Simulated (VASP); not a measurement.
A cell of Sn (diamond) near equilibrium:

```yaml
crystal:
  lattice:
    - [0.00000, 3.32622, 3.32622]
    - [3.32622, 0.00000, 3.32622]
    - [3.32622, 3.32622, 0.00000]
  atoms:
    - { symbol: Sn, position: [0.00000, 0.00000, 0.00000] }
    - { symbol: Sn, position: [0.25000, 0.25000, 0.25000] }
```

Level of theory: PBE GGA, VASP's PBE PAW potentials (set 64) (plane waves; VASP).

| run | ΔE (meV/atom) | σxx | σyy | σzz | largest shear component, with its sign (GPa) | largest force (eV/Å) |
|---|---|---|---|---|---|---|
| as it is | 0.0 | 0.03 | 0.03 | 0.03 | 0.00 | 0.000 |
| after one change | 2.0 | -0.48 | -0.48 | -0.97 | 0.00 | 0.000 |
Stress is in GPa, positive when the cell is compressed.

### Question
Which change was made?
A) atom 2 (Sn) moved by -0.025 Å along y
B) uniaxial strain of +2.0 % along z
C) biaxial strain of +0.5 % in the xy plane
D) atom 2 (Sn) moved by -0.050 Å along x

### Answer
B, uniaxial strain of +2.0 % along z

The compound is Sn in the diamond structure, grey tin, stable below 13 °C.
